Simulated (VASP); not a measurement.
Method: RPBE GGA, VASP's PBE PAW potentials (set 64) (plane waves; VASP).

VASP ran on this input.

### KPOINTS
```
k-points along high-symmetry lines
15
Line-mode
Reciprocal
  0.000000   0.000000   0.000000 ! GAMMA
  0.500000   0.000000   0.500000 ! X

  0.500000   0.000000   0.500000 ! X
  0.625000   0.250000   0.625000 ! U

  0.375000   0.375000   0.750000 ! K
  0.000000   0.000000   0.000000 ! GAMMA

  0.000000   0.000000   0.000000 ! GAMMA
  0.500000   0.500000   0.500000 ! L

  0.500000   0.500000   0.500000 ! L
  0.500000   0.250000   0.750000 ! W

  0.500000   0.250000   0.750000 ! W
  0.500000   0.000000   0.500000 ! X
```

INCAR:
```
! general
SYSTEM  =  K2S
PREC    =  Accurate
ENCUT   =  520
LREAL   =  .FALSE.
LASPH   =  .TRUE.
ICHARG  =  11

! electronic loop
EDIFF   =  1E-7
NELM    =  100
ALGO    =  Normal

! smearing
ISMEAR  =  0
SIGMA   =  0.05

! functional
GGA     =  RP

! output
LWAVE   =  .FALSE.
LCHARG  =  .FALSE.
LORBIT  =  11
```

POSCAR:
```
K2S
1
    0.0000000000     3.8144370463     3.8144370463
    3.8144370463     0.0000000000     3.8144370463
    3.8144370463     3.8144370463     0.0000000000
K S
2 1
Direct
  0.2500000000   0.2500000000   0.2500000000
  0.7500000000   0.7500000000   0.7500000000
  0.0000000000   0.0000000000   0.0000000000
```

POTCAR, in this order: K_sv S (PBE.64 set). Program: vasp_std. Read from the step before: CHGCAR.

The resulting files:

**OSZICAR**
```
       N       E                     dE             d eps       ncg     rms          rms(c)
DAV:   1     0.154209243024E+03    0.15421E+03   -0.11053E+04  2880   0.127E+03
DAV:   2     0.583431286611E+01   -0.14837E+03   -0.14665E+03  2936   0.342E+02
DAV:   3    -0.832431231278E+01   -0.14159E+02   -0.13846E+02  5232   0.793E+01
DAV:   4    -0.877636339103E+01   -0.45205E+00   -0.45191E+00  4152   0.129E+01
DAV:   5    -0.879480979431E+01   -0.18446E-01   -0.18446E-01  4784   0.166E+00
DAV:   6    -0.879496659108E+01   -0.15680E-03   -0.15680E-03  4184   0.198E-01
DAV:   7    -0.879497080055E+01   -0.42095E-05   -0.42094E-05  4992   0.241E-02
DAV:   8    -0.879497088356E+01   -0.83010E-07   -0.83025E-07  4536   0.395E-03
   1 F= -.87949709E+01 E0= -.87949709E+01  d E =-.403396E-12
```

**OUTCAR**
```
 val. band max:       -0.4494363514   @ k =   0.5000   0.0000   0.5000

 cond. band min:       1.9499101801   @ k =   0.0000   0.0000   0.0000



 k-point     1 :       0.0000    0.0000    0.0000
  band No.  band energies     occupation
      1     -30.0099      2.00000
      2     -29.9547      2.00000
      3     -13.5286      2.00000
      4     -13.5286      2.00000
      5     -13.5286      2.00000
      6     -13.3517      2.00000
      7     -13.3517      2.00000
      8     -13.3517      2.00000
      9      -9.9873      2.00000
     10      -0.5701      2.00000
     11      -0.5701      2.00000
     12      -0.5701      2.00000
     13       1.9499      0.00000
     14       5.0918      0.00000
     15       5.0918      0.00000
     16       6.8347      0.00000

 k-point     2 :       0.0357    0.0000    0.0357
  band No.  band energies     occupation
      1     -30.0097      2.00000
      2     -29.9549      2.00000
      3     -13.5291      2.00000
      4     -13.5291      2.00000
      5     -13.5258      2.00000
      6     -13.3557      2.00000
      7     -13.3513      2.00000
      8     -13.3513      2.00000
      9      -9.9850      2.00000
     10      -0.5831      2.00000
     11      -0.5685      2.00000
     12      -0.5685      2.00000
     13       1.9843      0.00000
     14       5.0839      0.00000
     15       5.1012      0.00000
     16       6.8259      0.00000

 k-point     3 :       0.0714    0.0000    0.0714
  band No.  band energies     occupation
      1     -30.0090      2.00000
      2     -29.9556      2.00000
      3     -13.5307      2.00000
      4     -13.5307      2.00000
      5     -13.5177      2.00000
      6     -13.3678      2.00000
      7     -13.3504      2.00000
      8     -13.3504      2.00000
      9      -9.9783      2.00000
     10      -0.6196      2.00000
     11      -0.5637      2.00000
     12      -0.5637      2.00000
     13       2.0843      0.00000
     14       5.0566      0.00000
...
```

The density is held fixed in this step, so its total energy and stress have no physical meaning.

The compound is K2S in the antifluorite structure. It was relaxed first, which changed the volume by +9 %.
